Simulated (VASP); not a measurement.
# NaCl: the relaxed cell at several levels

How close do the usual functionals, with and without dispersion, come to the cell of NaCl? The levels: PBE, LDA, r2SCAN and PBE + D3(BJ). LASPH is on for some levels and off for others; the table marks which. The start is a cell from a database of measured crystal structures.

Calculated with VASP 6.6.1; PBE; plane waves and PAW (Na_pv, Cl), in the first sound run; inputs show where later runs differ.

The database entry behind the starting cell differs from later determinations by our own check (about 0.6 % short), so it need not match the best structure at ambient conditions.

## Step 1: Set-up

Before any relaxation, the start is as follows. The structure is cubic, space group Fm-3m (No. 225). The conventional cell has a = 5.604 Å, b = 5.604 Å, c = 5.604 Å, α = 90.00°, β = 90.00°, γ = 90.00°. Na has 6 Cl at 2.80 Å nearest. Cl has 6 Na at 2.80 Å nearest. Farther neighbours and most contacts between anions are not listed.

As a file:

```cif
data_structure
_symmetry_space_group_name_H-M 'P 1'
_symmetry_Int_Tables_number 1
_cell_length_a 3.9623
_cell_length_b 3.9623
_cell_length_c 3.9623
_cell_angle_alpha 60.000
_cell_angle_beta 60.000
_cell_angle_gamma 60.000
_cell_volume 43.99
loop_
_atom_site_label
_atom_site_type_symbol
_atom_site_fract_x
_atom_site_fract_y
_atom_site_fract_z
_atom_site_occupancy
Na1 Na 0.00000 0.00000 0.00000 1
Cl2 Cl 0.50000 0.50000 0.50000 1
```

## Step 2: Relaxation with PBE

The start need not lie at this functional's minimum. ISIF = 3 frees volume, shape and positions, and EDIFFG sets the threshold on forces and stress at which the search stops. PBE, the usual starting point, adds the gradient of the density.

Input file INCAR:

```
SYSTEM = NaCl
PREC = Accurate
ENCUT = 520
EDIFF = 1E-06
NELM = 100
ISMEAR = -1
SIGMA = 0.05
LREAL = .FALSE.
ALGO = Normal
GGA = PE
NBANDS = 13
LORBIT = 11
LWAVE = .FALSE.
LCHARG = .FALSE.
KPAR = 2
IBRION = 2
NSW = 60
ISIF = 3
EDIFFG = -0.01
```

Input file POSCAR:

```
NaCl
1.0
    0.0000000000      2.8017500000      2.8017500000
    2.8017500000      0.0000000000      2.8017500000
    2.8017500000      2.8017500000      0.0000000000
Na Cl
1 1
Direct
    0.0000000000      0.0000000000      0.0000000000
    0.5000000000      0.5000000000      0.5000000000
```

Input file KPOINTS:

```
Automatic mesh
0
Gamma
7 7 7
0 0 0
```

The projector-augmented-wave data sets are Na_pv and Cl (PBE family, release 64).

Command:

```console
$ mpirun -np 2 vasp_std
```

The program printed:

```text
[banner, memory and clock lines left out]
running    2 mpi-ranks, on    1 nodes
 distrk:  each k-point on    1 cores,    2 groups
 distr:  one band on    1 cores,    1 groups

 POSCAR found type information on POSCAR NaCl
 POSCAR found :  2 types and       2 ions
 LDA part: xc-table for (Slater+PW92), standard interpolation
 POSCAR, INCAR and KPOINTS ok, starting setup
 FFT: planning ... GRIDC
 FFT: planning ... GRID_SOFT
 FFT: planning ... GRID
 WAVECAR not read
 entering main loop
       N       E                     dE             d eps       ncg     rms          rms(c)
DAV:   1     0.935559640832E+02    0.93556E+02   -0.72165E+03   528   0.107E+03
DAV:   2     0.852946231613E+00   -0.92703E+02   -0.84095E+02   571   0.268E+02
DAV:   3    -0.683064217999E+01   -0.76836E+01   -0.76453E+01   675   0.731E+01
DAV:   4    -0.696054323375E+01   -0.12990E+00   -0.12985E+00   585   0.103E+01
DAV:   5    -0.696360046916E+01   -0.30572E-02   -0.30571E-02   653   0.158E+00    0.216E+00
DAV:   6    -0.677503056266E+01    0.18857E+00   -0.33094E-01   635   0.353E+00    0.162E+00
DAV:   7    -0.676350624461E+01    0.11524E-01   -0.83760E-02   662   0.176E+00    0.110E+00
DAV:   8    -0.676905883972E+01   -0.55526E-02   -0.97123E-03   535   0.910E-01    0.285E-01
DAV:   9    -0.676896186414E+01    0.96976E-04   -0.19896E-04   645   0.119E-01    0.160E-01
DAV:  10    -0.676907574502E+01   -0.11388E-03   -0.32426E-04   550   0.150E-01    0.620E-02
DAV:  11    -0.676906505112E+01    0.10694E-04   -0.21456E-05   660   0.437E-02    0.144E-02
DAV:  12    -0.676906515734E+01   -0.10622E-06   -0.26046E-06   550   0.156E-02
   1 F= -.67690652E+01 E0= -.67690652E+01  d E =-.676907E+01
 curvature:   0.00 expect dE= 0.000E+00 dE for cont linesearch  0.000E+00
 trial: gam= 0.00000 g(F)=  0.540E-61 g(S)=  0.884E-02 ort = 0.000E+00 (trialstep = 0.100E+01)
 search vector abs. value=  0.884E-02
 bond charge predicted
       N       E                     dE             d eps       ncg     rms          rms(c)
DAV:   1    -0.683004377046E+01   -0.60979E-01   -0.11836E+00   610   0.149E+01    0.151E+00
DAV:   2    -0.678443952953E+01    0.45604E-01   -0.69905E-02   615   0.254E+00    0.615E-01
DAV:   3    -0.677632013159E+01    0.81194E-02   -0.17235E-02   620   0.135E+00    0.290E-01
DAV:   4    -0.677541746648E+01    0.90267E-03   -0.50814E-04   720   0.248E-01    0.235E-02
DAV:   5    -0.677540245988E+01    0.15007E-04   -0.55774E-05   610   0.594E-02    0.150E-02
DAV:   6    -0.677540029727E+01    0.21626E-05   -0.33894E-06   560   0.246E-02    0.765E-03
DAV:   7    -0.677539969563E+01    0.60164E-06   -0.85987E-07   482   0.970E-03
   2 F= -.67753997E+01 E0= -.67753997E+01  d E =-.633454E-02
 trial-energy change:   -0.006335  1 .order   -0.006532   -0.008844   -0.004221
 step:   1.9130(harm=  1.9130)  dis= 0.00000  next Energy=    -6.777525 (dE=-0.846E-02)
 bond charge predicted
       N       E                     dE             d eps       ncg     rms          rms(c)
DAV:   1    -0.682231612396E+01   -0.46916E-01   -0.97412E-01   610   0.134E+01    0.138E+00
DAV:   2    -0.678446976310E+01    0.37846E-01   -0.58725E-02   615   0.230E+00    0.557E-01
DAV:   3    -0.677784518175E+01    0.66246E-02   -0.13973E-02   620   0.121E+00    0.263E-01
DAV:   4    -0.677709117921E+01    0.75400E-03   -0.41133E-04   720   0.225E-01    0.213E-02
DAV:   5    -0.677707902034E+01    0.12159E-04   -0.43631E-05   610   0.542E-02    0.135E-02
DAV:   6    -0.677707719186E+01    0.18285E-05   -0.26190E-06   545   0.216E-02    0.685E-03
DAV:   7    -0.677707665887E+01    0.53298E-06   -0.68283E-07   451   0.865E-03
   3 F= -.67770767E+01 E0= -.67770767E+01  d E =-.801150E-02
 curvature:  -0.96 expect dE=-0.234E-06 dE for cont linesearch -0.234E-06
 trial: gam=-0.00523 g(F)=  0.587E-61 g(S)=  0.244E-06 ort = 0.465E-04 (trialstep = 0.118E+01)
 search vector abs. value=  0.107E-09
 reached required accuracy - stopping structural energy minimisation
```

Run time: 21 s. Hardware: 2 MPI ranks of AMD EPYC 7R43, shared host; peak memory 0.24 GiB.

Lines that name or quote the potential files are left out of all logs, and their timing lines are given in words.

Parts of OUTCAR (step 2):

```text
ion  position               nearest neighbor table
   1  0.000  0.000  0.000-
   2  0.500  0.500  0.500-

  LATTYP: Found a face centered cubic cell.
 ALAT       =     5.6035000000

 Subroutine GETGRP returns: Found 48 space group operations
 (whereof 48 operations were pure point group operations)

The static configuration has the point symmetry O_h .

 Found     20 irreducible k-points:

   k-points           NKPTS =     20   k-points in BZ     NKDIM =     20   number of bands    NBANDS=     13

   dimension x,y,z NGX =    30 NGY =   30 NGZ =   30
   dimension x,y,z NGXF=    60 NGYF=   60 NGZF=   60

   ENCUT  =  520.0 eV  38.22 Ry    6.18 a.u.   7.37  7.37  7.37*2*pi/ulx,y,z

   NELECT =      14.0000    total number of electrons

 k-points in reciprocal lattice and weights: Automatic mesh
   0.00000000  0.00000000  0.00000000       0.003
   0.14285714  0.00000000  0.00000000       0.023
   0.28571429  0.00000000  0.00000000       0.023
   0.42857143  0.00000000  0.00000000       0.023
   0.14285714  0.14285714  0.00000000       0.017
   0.28571429  0.14285714  0.00000000       0.070
   0.42857143  0.14285714  0.00000000       0.070
  -0.42857143  0.14285714  0.00000000       0.070
  -0.28571429  0.14285714  0.00000000       0.070
[...]
-0.42857143  0.42857143  0.14285714       0.070
  -0.28571429  0.42857143  0.14285714       0.070

 average (electrostatic) potential at core
       1 -47.5857       2 -93.6739

 E-fermi :   0.2344

 k-point     1 :       0.0000    0.0000    0.0000
  band No.  band energies     occupation
    ...
      3     -21.7684      2.00000
      4     -13.4898      2.00000
      5      -0.8934      2.00000
      6      -0.8934      2.00000
      7      -0.8934      2.00000
      8       4.1060      0.00000
      9      10.1962      0.00000
     10      10.1962      0.00000
     11      10.1962      0.00000
     12      12.3201      0.00000
    ...

 k-point     2 :       0.1429    0.0000    0.0000
  band No.  band energies     occupation
    ...
      3     -21.7688      2.00000
      4     -13.4341      2.00000
      5      -1.3372      2.00000
      6      -0.9424      2.00000
      7      -0.9424      2.00000
      8       4.7189      0.00000
      9       9.5386      0.00000
     10      10.4199      0.00000
     11      10.4200      0.00000
     12      12.0077      0.00000
    ...

 k-point     3 :       0.2857    0.0000    0.0000
  band No.  band energies     occupation
    ...
      3     -21.7696      2.00000
      4     -13.3050      2.00000
      5      -2.1321      2.00000
      6      -1.0483      2.00000
      7      -1.0483      2.00000
      8       5.8082      0.00000
      9       9.0067      0.00000
     10      10.3672      0.00000
     11      10.3672      0.00000
     12      12.5455      0.00000
    ...

  Total        0.0018380      0.0018380      0.0018380      0.0000000     -0.0000000      0.0000000
  in kB        0.0638088      0.0638088      0.0638088      0.0000000     -0.0000000      0.0000000
  external PRESSURE =       0.0638088 kB  Pullay stress =       0.0000000 kB

  energy-cutoff  :      520.00
  volume of cell :       46.15
      direct lattice vectors                 reciprocal lattice vectors
    -0.000000000  2.846947734  2.846947734    -0.175626688  0.175626688  0.175626688
     2.846947734  0.000000000  2.846947734     0.175626688 -0.175626688  0.175626688
     2.846947734  2.846947734  0.000000000     0.175626688  0.175626688 -0.175626688

 POSITION                                       TOTAL-FORCE (eV/Angst)
 -----------------------------------------------------------------------------------
      0.00000      0.00000      0.00000        -0.000000     -0.000000      0.000000
      2.84695      2.84695      2.84695         0.000000      0.000000     -0.000000
 -----------------------------------------------------------------------------------
    total drift:                               -0.000000      0.000000      0.000000

  FREE ENERGIE OF THE ION-ELECTRON SYSTEM (eV)
  ---------------------------------------------------
  free  energy   TOTEN  =        -6.7770766589 eV

  energy  without entropy=       -6.7770766589  energy(sigma->0) =       -6.77707666

 reached required accuracy - stopping structural energy minimisation

 total charge
# of ion       s       p       d       tot
------------------------------------------
    1        0.040   5.976   0.000   6.017
    2        1.588   3.580   0.000   5.168
--------------------------------------------------
tot          1.628   9.556   0.000  11.184

[... 3 further parts left out ...]
```

The gap is read on the k-mesh alone, so it is an upper bound where the band edges lie off the mesh, and a coarse mesh can show a gap where there is none. The run keeps the 48 symmetry operations of its start, so it cannot find a distortion of lower symmetry.

Step by step:

| step | energy less that of the first step (eV) | largest force (eV/Å) | pressure (GPa) | volume (Å³) |
| --- | --- | --- | --- | --- |
| 1 | 0.0000 | 0.0000 | 1.27 | 43.99 |
| 2 | -0.0063 | 0.0000 | 0.59 | 45.11 |
| 3 | -0.0080 | 0.0000 | 0.01 | 46.15 |

| conventional cell, symmetrised | before | after | change |
| --- | --- | --- | --- |
| a (Å) | 5.604 | 5.694 | +1.6 % |
| b (Å) | 5.604 | 5.694 | +1.6 % |
| c (Å) | 5.604 | 5.694 | +1.6 % |
| volume (Å³/atom) | 21.99 | 23.07 | +4.9 % |

The relaxed structure:

```cif
data_structure
_symmetry_space_group_name_H-M 'P 1'
_symmetry_Int_Tables_number 1
_cell_length_a 4.0262
_cell_length_b 4.0262
_cell_length_c 4.0262
_cell_angle_alpha 60.000
_cell_angle_beta 60.000
_cell_angle_gamma 60.000
_cell_volume 46.15
loop_
_atom_site_label
_atom_site_type_symbol
_atom_site_fract_x
_atom_site_fract_y
_atom_site_fract_z
_atom_site_occupancy
Na1 Na 0.00000 0.00000 0.00000 1
Cl2 Cl 0.50000 0.50000 0.50000 1
```

This step gave:

```yaml
electrons: 14
bands: 13
irreducible_k_points: 20
symmetry_operations: 48
free_energy_toten: -6.777 eV
fermi_energy: 0.2344 eV
pressure: 0.006381 GPa
metallic_judged_on_the_points_sampled: no
valence_top_at_k: 0, 0, 0
conduction_bottom_at_k: 0, 0, 0
least_direct_gap_at_k: 0, 0, 0
scf_cycles_over_all_ionic_steps: 26
gap_on_the_k_mesh: 4.999 eV
least_direct_gap_on_the_k_mesh: 4.999 eV
```

It ends with forces that vanish by symmetry and a pressure of 0.01 GPa. The volume lies +4.9 % from that of the database's start. The conventional cell has a = 5.694 Å.

## Step 3: Relaxation with LDA

This step: LDA; plane waves and PAW (Na_pv, Cl) (VASP 6.6.1).

LDA, the lowest rung, knows the local density alone.

Edit INCAR of step 2 so:

```diff
@@ -9,3 +9,3 @@
 ALGO = Normal
-GGA = PE
+GGA = CA
 NBANDS = 13
```

POSCAR is that of step 2.

KPOINTS is that of step 2.

Command:

```console
$ mpirun -np 2 vasp_std
```

The program printed:

```text
[banner, memory and clock lines left out]
running    2 mpi-ranks, on    1 nodes
 distrk:  each k-point on    1 cores,    2 groups
 distr:  one band on    1 cores,    1 groups

 POSCAR found type information on POSCAR NaCl
 POSCAR found :  2 types and       2 ions
|                                                                             |
|               ----> ADVICE to this user running VASP <----                  |
|                                                                             |
|     You enforced a specific xc type in the INCAR file but a different       |
|     [... a line on the potential file left out ...]
|     I HOPE YOU KNOW WHAT YOU ARE DOING!                                     |
|                                                                             |

 LDA part: xc-table for (Slater(with rela. corr.)+CA(PZ))
 , standard interpolation
 POSCAR, INCAR and KPOINTS ok, starting setup
 FFT: planning ... GRIDC
 FFT: planning ... GRID_SOFT
 FFT: planning ... GRID
 WAVECAR not read
 entering main loop
       N       E                     dE             d eps       ncg     rms          rms(c)
DAV:   1     0.916885989179E+02    0.91689E+02   -0.71801E+03   528   0.107E+03
DAV:   2     0.187759558572E+00   -0.91501E+02   -0.83082E+02   576   0.266E+02
DAV:   3    -0.745318113434E+01   -0.76409E+01   -0.76011E+01   675   0.727E+01
DAV:   4    -0.758572741882E+01   -0.13255E+00   -0.13250E+00   570   0.104E+01
DAV:   5    -0.758878845607E+01   -0.30610E-02   -0.30609E-02   673   0.157E+00    0.169E+00
DAV:   6    -0.743081303187E+01    0.15798E+00   -0.26828E-01   633   0.446E+00    0.101E+00
DAV:   7    -0.741534957030E+01    0.15463E-01   -0.50216E-02   704   0.182E+00    0.730E-01
DAV:   8    -0.741459409889E+01    0.75547E-03   -0.50159E-03   580   0.696E-01    0.274E-01
DAV:   9    -0.741445110597E+01    0.14299E-03   -0.24414E-04   615   0.121E-01    0.146E-01
DAV:  10    -0.741443045609E+01    0.20650E-04   -0.12153E-04   580   0.603E-02    0.915E-03
DAV:  11    -0.741443036754E+01    0.88543E-07   -0.20986E-06   625   0.130E-02
   1 F= -.74144304E+01 E0= -.74144304E+01  d E =-.741443E+01
 curvature:   0.00 expect dE= 0.000E+00 dE for cont linesearch  0.000E+00
 trial: gam= 0.00000 g(F)=  0.220E-60 g(S)=  0.220E-01 ort = 0.000E+00 (trialstep = 0.100E+01)
 search vector abs. value=  0.220E-01
 bond charge predicted
       N       E                     dE             d eps       ncg     rms          rms(c)
DAV:   1    -0.757690752604E+01   -0.16248E+00   -0.29534E+00   610   0.230E+01    0.245E+00
DAV:   2    -0.745385981880E+01    0.12305E+00   -0.18936E-01   610   0.434E+00    0.985E-01
DAV:   3    -0.743332837129E+01    0.20531E-01   -0.43375E-02   610   0.223E+00    0.465E-01
DAV:   4    -0.743075268008E+01    0.25757E-02   -0.14413E-03   754   0.424E-01    0.530E-02
DAV:   5    -0.743068567334E+01    0.67007E-04   -0.15820E-04   610   0.997E-02    0.280E-02
DAV:   6    -0.743068136452E+01    0.43088E-05   -0.78010E-06   605   0.380E-02    0.167E-02
DAV:   7    -0.743068046316E+01    0.90136E-06   -0.20375E-06   451   0.152E-02
   2 F= -.74306805E+01 E0= -.74306805E+01  d E =-.162501E-01
[...]
3 F= -.74348440E+01 E0= -.74348440E+01  d E =-.204136E-01
 curvature:  -0.96 expect dE=-0.835E-04 dE for cont linesearch -0.835E-04
 ZBRENT: interpolating
 opt :   1.8095  next Energy=    -7.434918 (dE=-0.205E-01)
 bond charge predicted
       N       E                     dE             d eps       ncg     rms          rms(c)
DAV:   1    -0.743661267882E+01   -0.17678E-02   -0.34979E-02   610   0.262E+00    0.260E-01
DAV:   2    -0.743520823410E+01    0.14044E-02   -0.21654E-03   610   0.474E-01    0.106E-01
DAV:   3    -0.743496519711E+01    0.24304E-03   -0.51330E-04   620   0.246E-01    0.496E-02
DAV:   4    -0.743493598556E+01    0.29212E-04   -0.17952E-05   736   0.475E-02    0.510E-03
DAV:   5    -0.743493530646E+01    0.67910E-06   -0.23743E-06   562   0.119E-02
   4 F= -.74349353E+01 E0= -.74349353E+01  d E =-.205049E-01
 curvature:  -0.85 expect dE=-0.502E-05 dE for cont linesearch -0.502E-05
 trial: gam=-0.01614 g(F)=  0.385E-60 g(S)=  0.593E-05 ort = 0.361E-03 (trialstep = 0.116E+01)
 search vector abs. value=  0.170E-08
 reached required accuracy - stopping structural energy minimisation
```

The job ended after 18 s (2 MPI ranks; peak memory 0.22 GiB).

OUTCAR, selected parts (step 3):

```text
The static configuration has the point symmetry O_h .

 Found     20 irreducible k-points:

   NELECT =      14.0000    total number of electrons

 E-fermi :   0.7212

 k-point     1 :       0.0000    0.0000    0.0000
  band No.  band energies     occupation
    ...
      3     -20.9612      2.00000
      4     -13.2126      2.00000
      5      -0.3929      2.00000
      6      -0.3929      2.00000
      7      -0.3929      2.00000
      8       4.6754      0.00000
      9      10.5560      0.00000
     10      10.5560      0.00000
     11      10.5560      0.00000
     12      12.9284      0.00000
    ...

 k-point     2 :       0.1429    0.0000    0.0000
  band No.  band energies     occupation
    ...
      3     -20.9618      2.00000
      4     -13.1294      2.00000
      5      -0.9655      2.00000
      6      -0.4593      2.00000
      7      -0.4593      2.00000
      8       5.3706      0.00000
      9       9.8847      0.00000
     10      10.8247      0.00000
     11      10.8247      0.00000
     12      12.6293      0.00000
    ...

  Total       -0.0090500     -0.0090500     -0.0090500     -0.0000000     -0.0000000      0.0000000
  in kB       -0.3546385     -0.3546385     -0.3546385     -0.0000000     -0.0000000      0.0000000
  external PRESSURE =      -0.3546385 kB  Pullay stress =       0.0000000 kB

  energy-cutoff  :      520.00
  volume of cell :       40.89
      direct lattice vectors                 reciprocal lattice vectors
     0.000000000  2.734305263  2.734305263    -0.182861807  0.182861807  0.182861807
     2.734305263  0.000000000  2.734305263     0.182861807 -0.182861807  0.182861807
     2.734305263  2.734305263  0.000000000     0.182861807  0.182861807 -0.182861807

 POSITION                                       TOTAL-FORCE (eV/Angst)
 -----------------------------------------------------------------------------------
      0.00000      0.00000      0.00000         0.000000     -0.000000     -0.000000
      2.73431      2.73431      2.73431        -0.000000      0.000000      0.000000
 -----------------------------------------------------------------------------------
    total drift:                               -0.000000      0.000000      0.000000

  FREE ENERGIE OF THE ION-ELECTRON SYSTEM (eV)
  ---------------------------------------------------
  free  energy   TOTEN  =        -7.4349353065 eV

  energy  without entropy=       -7.4349353064  energy(sigma->0) =       -7.43493531

 total charge
# of ion       s       p       d       tot
------------------------------------------
    1        0.053   5.990   0.000   6.043
    2        1.572   3.539   0.000   5.111
--------------------------------------------------
tot          1.625   9.529   0.000  11.154

[... 8 parts as in an earlier step ...]

[... 5 further parts left out ...]
```

The PAW data sets were made with PBE, though LDA sets exist; this is a small mismatch.

The steps of the relaxation:

| step | energy less that of the first step (eV) | largest force (eV/Å) | pressure (GPa) | volume (Å³) |
| --- | --- | --- | --- | --- |
| 1 | 0.0000 | 0.0000 | -2.01 | 43.99 |
| 2 | -0.0162 | 0.0000 | -1.00 | 42.25 |
| 3 | -0.0204 | 0.0000 | 0.14 | 40.71 |
| 4 | -0.0205 | 0.0000 | -0.04 | 40.89 |

| conventional cell, symmetrised | before | after | change |
| --- | --- | --- | --- |
| a (Å) | 5.604 | 5.469 | -2.4 % |
| b (Å) | 5.604 | 5.469 | -2.4 % |
| c (Å) | 5.604 | 5.469 | -2.4 % |
| volume (Å³/atom) | 21.99 | 20.44 | -7.0 % |

Final coordinates:

```
Na Cl
1.0
     0.00000    2.73431    2.73431
     2.73431    0.00000    2.73431
     2.73431    2.73431    0.00000
Na Cl
1 1
Direct
  0.00000 0.00000 0.00000
  0.50000 0.50000 0.50000
```

Numbers from this step:

```
free energy (TOTEN)             : -7.435 eV
Fermi energy                    : 0.7212 eV
pressure                        : -0.03546 GPa
SCF cycles over all ionic steps : 30
gap on the k-mesh               : 5.068 eV
least direct gap on the k-mesh  : 5.068 eV
```

It ends at 20.44 Å³/atom, -7.0 % from the start, with -0.04 GPa left. The conventional cell has a = 5.469 Å.

(Continued in part 2 of 2.)

[Lines on the potential files, build, host, timing and source positions are cut from VASP's logs without a mark.]

[Logs are printed without paths, hosts, clocks, repeated set-up lines and the standing remarks that a program may print on its own settings, such as how far it seeks lower states.]

[Hosts, paths, dates, database ids (printed as entryN), source tags and the programs' standing remarks are cut or masked in the printed files.]

[A measured line is paired with the nearest computed mode of its activity, which favours agreement.]

[In band tables of VASP the shares of atoms and orbitals are scaled to a sum of 1 inside the atoms' spheres.]
